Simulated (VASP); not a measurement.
Consider the following.

```
CELL_PARAMETERS angstrom
      3.62681     0.00000     0.00000
     -1.81341     3.14091     0.00000
      0.00000     0.00000     6.45037
ATOMIC_POSITIONS crystal
  Zr 0.66667 0.33333 0.29600
  Zr 0.33333 0.66667 0.70400
  S  0.00000 0.00000 0.00000
  N  0.33333 0.66667 0.36527
  N  0.66667 0.33333 0.63473
```

Computed with PBE GGA, VASP's PBE PAW potentials (set 64) (plane waves; VASP). Numerical set-up: 500 eV cut-off, 6×6×3 Γ-centred mesh, Gaussian smearing of 0.050 eV, potentials Zr_sv S N.

**Question.** Estimate the energy per atom (σ→0), band gap (on the k-mesh) with the smallest direct gap where there is one.

**Answer.** 
The band gap (on the k-mesh) is 0.60 eV, the smallest direct gap (on the k-mesh) is 1.63 eV and the energy per atom (σ→0) comes out as -9.280 eV/atom.

Only differences to runs with the same potentials and settings are physical.

The structure comes from a computed database's Zr2SN2 entry (P-3m1); how it stands against other phases isn't given here. It was relaxed first.
